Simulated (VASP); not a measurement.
These are PBE GGA, VASP's PBE PAW potentials (set 64) (plane waves; VASP) values and carry that method's errors.

A VASP calculation is set up with these files.

### INCAR
```
SYSTEM = InP
PREC = Normal; ENCUT = 500; LREAL = .FALSE.
LASPH = .TRUE.; NBANDS = 120
EDIFF = 1E-8; NELM = 1; ALGO = Exact
ISMEAR = 0; SIGMA = 0.01
GGA = PE
LWAVE = .TRUE.; LCHARG = .FALSE.
LOPTICS = .TRUE.
```

**KPOINTS**
```
Automatic
0
gamma
 6 6 6
0 0 0
```

**POSCAR**
```
InP
1
    0.0000000000     2.9350000000     2.9350000000
    2.9350000000     0.0000000000     2.9350000000
    2.9350000000     2.9350000000     0.0000000000
In P
1 1
Direct
  0.0000000000   0.0000000000   0.0000000000
  0.2500000000   0.2500000000   0.2500000000
```

POTCAR, in this order: In_d_GW P_GW (PBE.64 set). Program: vasp_std. Read from the step before: WAVECAR.

The resulting files:

### OSZICAR
```
       N       E                     dE             d eps       ncg     rms          rms(c)
DIA:   1    -0.838226993724E+01   -0.83823E+01    0.00000E+00     0   0.000E+00
   1 F= -.83822699E+01 E0= -.83822699E+01  d E =-.334038E-96
 imaginary and real dielectric function
```

File OUTCAR:
```


 plasma frequency squared (from intraband transitions) (eV^2)
  --------------------------------------------------------------------------------------
       0.000       0.000       0.000
       0.000       0.000       0.000
       0.000       0.000       0.000

 plasma frequency squared (from interband transitions, int dw w eps(2)(w)) (eV^2)
  --------------------------------------------------------------------------------------
     575.883       0.000       0.000      -0.000      -0.000      -0.000
       0.000       0.000     575.883       0.000       0.000      -0.000
      -0.000       0.000       0.000       0.000     575.883       0.000
```
(Selected blocks of OUTCAR.)

### OUTCAR
```
 val. band max:        3.8750609896   @ k =   0.0000   0.0000   0.0000

 cond. band min:       4.5573392972   @ k =   0.0000   0.0000   0.0000



 k-point     1 :       0.0000    0.0000    0.0000
  band No.  band energies     occupation
      1     -10.3247      2.00000
      2     -10.3247      2.00000
      3     -10.3247      2.00000
      4     -10.1757      2.00000
      5     -10.1757      2.00000
      6      -7.6126      2.00000
      7       3.8751      2.00000
      8       3.8751      2.00000
      9       3.8751      2.00000
     10       4.5573      0.00000
     11       7.9607      0.00000
     12       7.9607      0.00000
     13       7.9607      0.00000
     14      12.4344      0.00000
     15      13.2806      0.00000
     16      13.2806      0.00000
     17      15.0584      0.00000
     18      15.0584      0.00000
     19      15.0584      0.00000
     20      17.7612      0.00000
     21      25.4517      0.00000
     22      25.4517      0.00000
     23      25.4517      0.00000
     24      27.7054      0.00000
     25      27.7054      0.00000
     26      27.7054      0.00000
     27      27.9189      0.00000
     28      27.9189      0.00000
     29      27.9189      0.00000
     30      28.5391      0.00000
     31      28.5391      0.00000
     32      36.3012      0.00000
     33      36.8233      0.00000
     34      36.8233      0.00000
     35      36.8233      0.00000
     36      37.2138      0.00000
     37      37.6685      0.00000
     38      37.6685      0.00000
     39      41.1570      0.00000
     40      41.1570      0.00000
     41      41.1570      0.00000
     42      41.2570      0.00000
     43      41.2570      0.00000
     44      41.2570      0.00000
     45      42.1581      0.00000
     46      42.1581      0.00000
     47      42.1581      0.00000
     48      43.8215      0.00000
     49      43.8215      0.00000
     50      43.8215      0.00000
     51      44.3863      0.00000
     52      44.3863      0.00000
...
```

This step starts from the orbitals of the step before and diagonalises the Hamiltonian once, to get many empty bands; it runs no self-consistency loop of its own. Unless said otherwise, spin-orbit coupling is left out, though it shifts the bands of the heavy elements here.

The compound is InP in the zinc blende structure. The cell was not relaxed at this level.
